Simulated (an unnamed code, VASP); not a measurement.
# Ge5F2 in two plane-wave programs

Wanted: the spread between two codes on one cell, functional and k mesh. The cell is taken from a series of runs on this material, whose earlier steps may have relaxed, scaled, displaced or heated it; both programs get it as it stands.

Main program and level: unnamed code; plane waves, with VASP 6.6.1 beside it; PBEsol, spin-orbit coupling.

## (1) Starting point

The cell holds 14 atoms: 10 Ge and 4 F. Cell: a = 4.001 Å, b = 5.658 Å, c = 44.800 Å, α = 90.0°, β = 90.0°, γ = 90.0°. It derives from Ge. Vacuum lies along c.

Coordinates:

```cif
data_structure
_symmetry_space_group_name_H-M 'P 1'
_symmetry_Int_Tables_number 1
_cell_length_a 4.0008
_cell_length_b 5.6580
_cell_length_c 44.8000
_cell_angle_alpha 90.000
_cell_angle_beta 90.000
_cell_angle_gamma 90.000
_cell_volume 1014.12
loop_
_atom_site_label
_atom_site_type_symbol
_atom_site_fract_x
_atom_site_fract_y
_atom_site_fract_z
_atom_site_occupancy
Ge1 Ge 0.00000 0.00347 0.41078 1
Ge2 Ge 0.00000 0.75002 0.45535 1
Ge3 Ge 0.50000 0.49998 0.45535 1
Ge4 Ge 0.50000 0.24653 0.41078 1
Ge5 Ge 0.00000 0.00022 0.50000 1
Ge6 Ge 0.00000 0.75002 0.54465 1
Ge7 Ge 0.50000 0.49998 0.54465 1
Ge8 Ge 0.50000 0.24978 0.50000 1
Ge9 Ge 0.00000 0.00347 0.58922 1
Ge10 Ge 0.50000 0.24653 0.58922 1
F11 F 0.00000 0.81851 0.37965 1
F12 F 0.50000 0.43149 0.37965 1
F13 F 0.00000 0.81851 0.62035 1
F14 F 0.50000 0.43149 0.62035 1
```

## (2) VASP: single point, PBEsol, spin-orbit coupling

A single point takes one fixed geometry, so differences don't come from the geometry; what else differs is listed under the comparison.

Lines of VASP's logs that name or quote its potential files are left out.

File INCAR:

```
SYSTEM = Ge5F2
PREC = Accurate
ENCUT = 520
EDIFF = 1E-06
NELM = 200
ISMEAR = -1
SIGMA = 0.02
LREAL = .FALSE.
ALGO = Normal
GGA = PS
LNONCOLLINEAR = .TRUE.
MAGMOM = 0 0 0 0 0 0 0 0 0 0 0 0 0 0 0 0 0 0 0 0 0 0 0 0 0 0 0 0 0 0 0 0 0 0 0 0 0 0 0 0 0 0
NBANDS = 208
GGA_COMPAT = .FALSE.
LASPH = .TRUE.
LSORBIT = .TRUE.
LORBIT = 11
LWAVE = .FALSE.
LCHARG = .FALSE.
ISIF = 2
LDIPOL = .TRUE.
IDIPOL = 3
DIPOL = 0.5 0.5 0.5
LVHAR = .TRUE.
EFERMI = MIDGAP
NELMDL = -8
```

File POSCAR:

```
Ge5F2
1.0
    4.0008101680      0.0000000000      0.0000000000
    0.0000000000      5.6580000000      0.0000000000
    0.0000000000      0.0000000000     44.8000000000
Ge F
10 4
Direct
    0.0000000000      0.0034739222      0.4107775823
    0.0000000000      0.7500228169      0.4553454924
    0.5000000000      0.4999771831      0.4553454924
    0.5000000000      0.2465260778      0.4107775823
    0.0000000000      0.0002228646      0.5000000000
    0.0000000000      0.7500228169      0.5446545076
    0.5000000000      0.4999771831      0.5446545076
    0.5000000000      0.2497771354      0.5000000000
    0.0000000000      0.0034739222      0.5892224177
    0.5000000000      0.2465260778      0.5892224177
    0.0000000000      0.8185065345      0.3796490739
    0.5000000000      0.4314934655      0.3796490739
    0.0000000000      0.8185065345      0.6203509261
    0.5000000000      0.4314934655      0.6203509261
```

File KPOINTS:

```
Automatic mesh
0
Gamma
6 4 1
0 0 0
```

PAW data sets: Ge_d and F (PBE family, release 64).

The run is started by

```console
$ export OMP_NUM_THREADS=3
$ mpirun -np 1 vasp_ncl
```

Numbers of over 12 decimals in the logs are rounded to 6 here.

The log of the run:

```text
[banner, memory and clock lines left out]
running    1 mpi-ranks, on    1 nodes
 distrk:  each k-point on    1 cores,    1 groups
 distr:  one band on    1 cores,    1 groups
 Offloading initialized ...    1 GPUs detected
 POSCAR found type information on POSCAR GeF
 POSCAR found :  2 types and      14 ions
|                                                                             |
|               ----> ADVICE to this user running VASP <----                  |
|                                                                             |
|     You enforced a specific xc type in the INCAR file but a different       |
|     [... a line on the potential file left out ...]
|     I HOPE YOU KNOW WHAT YOU ARE DOING!                                     |
|                                                                             |

 LDA part: xc-table for (Slater+PW92), standard interpolation
 POSCAR, INCAR and KPOINTS ok, starting setup
 FFT: planning ... GRIDC
 FFT: planning ... GRID_SOFT
 FFT: planning ... GRID
 WAVECAR not read
 entering main loop
       N       E                     dE             d eps       ncg     rms          rms(c)
DAV:   1     0.229775859859E+04    0.22978E+04   -0.76027E+04  5760   0.235E+03
DAV:   2     0.442128612328E+03   -0.18556E+04   -0.17825E+04  6544   0.584E+02
DAV:   3    -0.144256721704E+02   -0.45655E+03   -0.44271E+03  6928   0.252E+02
DAV:   4    -0.688567006405E+02   -0.54431E+02   -0.53592E+02  5832   0.960E+01
DAV:   5    -0.711086982426E+02   -0.22520E+01   -0.22422E+01  6528   0.205E+01
DAV:   6    -0.711877498425E+02   -0.79052E-01   -0.78941E-01  6552   0.358E+00
DAV:   7    -0.711907915773E+02   -0.30417E-02   -0.30409E-02  6984   0.675E-01
DAV:   8    -0.711909123882E+02   -0.12081E-03   -0.12079E-03  6704   0.116E-01    0.122E+01
DAV:   9    -0.677874062878E+02    0.34035E+01   -0.82292E+00  7224   0.265E+01    0.610E+00
DAV:  10    -0.678489264203E+02   -0.61520E-01   -0.36622E+00  5552   0.892E+00    0.384E+00
DAV:  11    -0.677768165307E+02    0.72110E-01   -0.10050E+00  6640   0.115E+01    0.171E+00
DAV:  12    -0.677009297964E+02    0.75887E-01   -0.21584E-01  6864   0.656E+00    0.434E-01
DAV:  13    -0.677125678424E+02   -0.11638E-01   -0.10909E-01  6192   0.195E+00    0.323E-01
DAV:  14    -0.677152914961E+02   -0.27237E-02   -0.14487E-02  6176   0.145E+00    0.106E-01
[...]
DAV:  22    -0.677195589545E+02   -0.33021E-04   -0.20975E-06  4368   0.167E-02    0.358E-03
DAV:  23    -0.677196032204E+02   -0.44266E-04   -0.22262E-06  3968   0.107E-02    0.228E-03
DAV:  24    -0.677196218972E+02   -0.18677E-04   -0.11418E-06  3976   0.732E-03    0.814E-04
DAV:  25    -0.677196302176E+02   -0.83203E-05   -0.20156E-07  3488   0.395E-03    0.405E-04
DAV:  26    -0.677196352951E+02   -0.50776E-05   -0.12414E-07  3440   0.368E-03    0.423E-04
DAV:  27    -0.677196385417E+02   -0.32466E-05   -0.54427E-08  3376   0.354E-03    0.304E-04
DAV:  28    -0.677196404435E+02   -0.19018E-05   -0.46811E-08  3320   0.141E-03    0.143E-04
DAV:  29    -0.677196411350E+02   -0.69159E-06   -0.21532E-08  3032   0.263E-03
   1 F= -.67719641E+02 E0= -.67719641E+02  d E =-.372684E-07  mag=    -0.0000    -0.0000    -0.0000
```

OUTCAR, selected parts (step 2):

```text
ion  position               nearest neighbor table
   1  0.000  0.003  0.411-  11 1.74   4 2.43   4 2.43   2 2.46
   2  0.000  0.750  0.455-   3 2.45   3 2.45   5 2.45   1 2.46
   3  0.500  0.500  0.455-   2 2.45   2 2.45   8 2.45   4 2.46
   4  0.500  0.247  0.411-  12 1.74   1 2.43   1 2.43   3 2.46
   5  0.000  0.000  0.500-   8 2.45   8 2.45   2 2.45   6 2.45
   6  0.000  0.750  0.545-   7 2.45   7 2.45   5 2.45   9 2.46
   7  0.500  0.500  0.545-   6 2.45   6 2.45   8 2.45  10 2.46
   8  0.500  0.250  0.500-   5 2.45   5 2.45   7 2.45   3 2.45
   9  0.000  0.003  0.589-  13 1.74  10 2.43  10 2.43   6 2.46
  10  0.500  0.247  0.589-  14 1.74   9 2.43   9 2.43   7 2.46
  11  0.000  0.819  0.380-   1 1.74
  12  0.500  0.431  0.380-   4 1.74
  13  0.000  0.819  0.620-   9 1.74
  14  0.500  0.431  0.620-  10 1.74

  LATTYP: Found a simple orthorhombic cell.
 ALAT       =     4.0008101680
 B/A-ratio  =     1.4142135624
 C/A-ratio  =    11.1977319890

 Subroutine GETGRP returns: Found  8 space group operations
 (whereof  4 operations were pure point group operations)

The static configuration has the point symmetry C_2v.
 The point group associated with its full space group is D_2h.

 Found     12 irreducible k-points:

   k-points           NKPTS =     12   k-points in BZ     NKDIM =     12   number of bands    NBANDS=    208

   dimension x,y,z NGX =    30 NGY =   42 NGZ =  336
   dimension x,y,z NGXF=    60 NGYF=   84 NGZF=  672

   ENCUT  =  520.0 eV  38.22 Ry    6.18 a.u.   7.44 10.52 83.30*2*pi/ulx,y,z

   NELECT =     168.0000    total number of electrons

 k-points in reciprocal lattice and weights: Automatic mesh
   0.00000000  0.00000000  0.00000000       0.042
   0.16666667  0.00000000  0.00000000       0.083
   0.33333333  0.00000000  0.00000000       0.083
   0.50000000  0.00000000  0.00000000       0.042
   0.00000000  0.25000000  0.00000000       0.083
   0.16666667  0.25000000  0.00000000       0.167
   0.33333333  0.25000000  0.00000000       0.167
   0.50000000  0.25000000  0.00000000       0.083
   0.00000000  0.50000000  0.00000000       0.042
   0.16666667  0.50000000  0.00000000       0.083
   0.33333333  0.50000000  0.00000000       0.083
   0.50000000  0.50000000  0.00000000       0.042

 dipolmoment           0.000000      0.000000     -0.000000 electrons x Angstroem

 average (electrostatic) potential at core
       1 -83.0865       2 -82.8940       3 -82.8940       4 -83.0865       5 -82.9349
       6 -82.8940       7 -82.8940       8 -82.9349       9 -83.0865      10 -83.0865
      11 -83.3811      12 -83.3811      13 -83.3811      14 -83.3811

 E-fermi :  -3.6633

 k-point     1 :       0.0000    0.0000    0.0000
  band No.  band energies     occupation
    ...
    164      -4.9688      1.00000
    165      -4.2670      1.00000
    166      -4.2670      1.00000
    167      -3.9462      1.00000
    168      -3.9462      1.00000
    169      -3.3748      0.00000
    170      -3.3748      0.00000
    171      -3.0207      0.00000
    172      -3.0207      0.00000
    173      -2.4706      0.00000
    ...

 k-point     2 :       0.1667    0.0000    0.0000
  band No.  band energies     occupation
    ...
    164      -5.7878      1.00000
    165      -5.2278      1.00000
    166      -5.2278      1.00000
    167      -5.0329      1.00000
    168      -5.0329      1.00000
    169      -2.7534      0.00000
    170      -2.7534      0.00000
    171      -2.1128      0.00000
    172      -2.1128      0.00000
    173      -1.8476      0.00000
    ...

 k-point     3 :       0.3333    0.0000    0.0000
  band No.  band energies     occupation
    ...
    164      -6.1603      1.00000
    165      -5.7760      1.00000
    166      -5.7760      1.00000
    167      -5.3431      1.00000
    168      -5.3431      1.00000
    169      -2.8607      0.00000
    170      -2.8607      0.00000
    171      -2.7745      0.00000
    172      -2.7745      0.00000
    173      -1.7919      0.00000
    ...

  Total        3.6268079      1.2095346      0.0660320      0.0000000      0.0000000      0.0000000
  in kB        5.7298894      1.9109088      0.1043221      0.0000000      0.0000000      0.0000000
  external PRESSURE =       2.5817068 kB  Pullay stress =       0.0000000 kB

  energy-cutoff  :      520.00
  volume of cell :     1014.12
      direct lattice vectors                 reciprocal lattice vectors
     4.000810168  0.000000000  0.000000000     0.249949375  0.000000000  0.000000000
     0.000000000  5.658000000  0.000000000     0.000000000  0.176740898  0.000000000
     0.000000000  0.000000000 44.800000000     0.000000000  0.000000000  0.022321429

 POSITION                                       TOTAL-FORCE (eV/Angst)
 -----------------------------------------------------------------------------------
      0.00000      0.01966     18.40284         0.000000      0.059796      0.071048
      0.00000      4.24363     20.39948        -0.000000     -0.001300     -0.000375
      2.00041      2.82887     20.39948         0.000000      0.001300     -0.000375
      2.00041      1.39484     18.40284         0.000000     -0.059796      0.071048
      0.00000      0.00126     22.40000        -0.000000      0.001330      0.000000
      0.00000      4.24363     24.40052         0.000000     -0.001300      0.000375
      2.00041      2.82887     24.40052         0.000000      0.001300      0.000375
      2.00041      1.41324     22.40000        -0.000000     -0.001330      0.000000
      0.00000      0.01966     26.39716        -0.000000      0.059796     -0.071048
      2.00041      1.39484     26.39716         0.000000     -0.059796     -0.071048
      0.00000      4.63111     17.00828        -0.000000     -0.057270     -0.067621
      2.00041      2.44139     17.00828        -0.000000      0.057270     -0.067621
      0.00000      4.63111     27.79172        -0.000000     -0.057270      0.067621
      2.00041      2.44139     27.79172        -0.000000      0.057270      0.067621
 -----------------------------------------------------------------------------------
    total drift:                                0.000000      0.000000      0.000000

  FREE ENERGIE OF THE ION-ELECTRON SYSTEM (eV)
  ---------------------------------------------------
  free  energy   TOTEN  =       -67.7196411350 eV

  energy  without entropy=      -67.7196410978  energy(sigma->0) =      -67.71964112

 vacuum level on the upper side and lower side of the slab         2.835         2.835

 Spin-Orbit-Coupling matrix elements
 Ion:    1  E_soc:     -0.0166698
 Ion:    2  E_soc:     -0.0182107
 Ion:    3  E_soc:     -0.0182107
 Ion:    4  E_soc:     -0.0166698
 Ion:    5  E_soc:     -0.0182167
 Ion:    6  E_soc:     -0.0182107
 Ion:    7  E_soc:     -0.0182107
 Ion:    8  E_soc:     -0.0182167
 Ion:    9  E_soc:     -0.0166698
 Ion:   10  E_soc:     -0.0166698
 Ion:   11  E_soc:     -0.0005078
 Ion:   12  E_soc:     -0.0005078
 Ion:   13  E_soc:     -0.0005078
 Ion:   14  E_soc:     -0.0005078

 total charge
# of ion       s       p       d       tot
------------------------------------------
    1        1.109   1.233  10.133  12.475
    2        1.126   1.266  10.021  12.413
    3        1.126   1.266  10.021  12.413
    4        1.109   1.233  10.133  12.475
    5        1.123   1.261  10.024  12.409
    6        1.126   1.266  10.021  12.413
    7        1.126   1.266  10.021  12.413
    8        1.123   1.261  10.024  12.409
    9        1.109   1.233  10.133  12.475
   10        1.109   1.233  10.133  12.475
   11        1.747   4.309   0.000   6.056
   12        1.747   4.309   0.000   6.056
   13        1.747   4.309   0.000   6.056
   14        1.747   4.309   0.000   6.056
--------------------------------------------------
tot         18.173  29.754 100.666 148.593

 magnetization (x)
# of ion       s       p       d       tot
------------------------------------------
    1       -0.000  -0.000  -0.000  -0.000
    2        0.000  -0.000   0.000  -0.000
    3       -0.000   0.000  -0.000   0.000
    4        0.000   0.000   0.000   0.000
    5        0.000   0.000   0.000   0.000
    6       -0.000   0.000  -0.000   0.000
    7        0.000  -0.000   0.000  -0.000
    8        0.000   0.000   0.000   0.000
    9        0.000   0.000   0.000   0.000
   10       -0.000  -0.000  -0.000  -0.000
   11       -0.000  -0.000   0.000  -0.000
   12        0.000   0.000   0.000   0.000
   13        0.000   0.000   0.000   0.000
   14       -0.000  -0.000   0.000  -0.000
--------------------------------------------------
tot          0.000   0.000   0.000   0.000

 magnetization (y)
# of ion       s       p       d       tot
------------------------------------------
    1        0.000   0.000   0.000   0.000
    2        0.000   0.000   0.000   0.000
    3        0.000  -0.000   0.000  -0.000
    4        0.000  -0.000   0.000  -0.000
    5        0.000   0.000   0.000   0.000
    6        0.000  -0.000   0.000  -0.000
    7        0.000   0.000   0.000   0.000
    8        0.000   0.000   0.000   0.000
    9        0.000  -0.000  -0.000  -0.000
   10        0.000   0.000  -0.000   0.000
   11       -0.000  -0.000   0.000  -0.000
   12        0.000   0.000   0.000   0.000
   13        0.000   0.000   0.000   0.000
   14       -0.000  -0.000   0.000  -0.000
--------------------------------------------------
tot          0.000   0.000   0.000   0.000

 magnetization (z)
# of ion       s       p       d       tot
------------------------------------------
    1       -0.000   0.000   0.000  -0.000
    2        0.000   0.000   0.000   0.000
    3        0.000  -0.000   0.000  -0.000
    4       -0.000  -0.000   0.000  -0.000
    5        0.000   0.000   0.000   0.000
    6        0.000   0.000   0.000   0.000
    7        0.000  -0.000   0.000  -0.000
    8        0.000   0.000   0.000   0.000
    9       -0.000   0.000   0.000  -0.000
   10       -0.000  -0.000   0.000  -0.000
   11        0.000   0.000   0.000   0.000
   12        0.000   0.000   0.000   0.000
   13        0.000   0.000   0.000   0.000
   14        0.000   0.000   0.000   0.000
--------------------------------------------------
tot         -0.000   0.000   0.000  -0.000

[... 3 further parts left out ...]
```

[end of part 1 of 2]

[Lines on the potential files, build, host, timing and source positions are cut from VASP's logs without a mark.]

[Logs are printed without paths, hosts, clocks, repeated set-up lines and the standing remarks that a program may print on its own settings, such as how far it seeks lower states.]

[Hosts, paths, dates, database ids (printed as entryN), source tags and the programs' standing remarks are cut or masked in the printed files.]

[VASP runs that did not converge can be left out without a line of their own.]
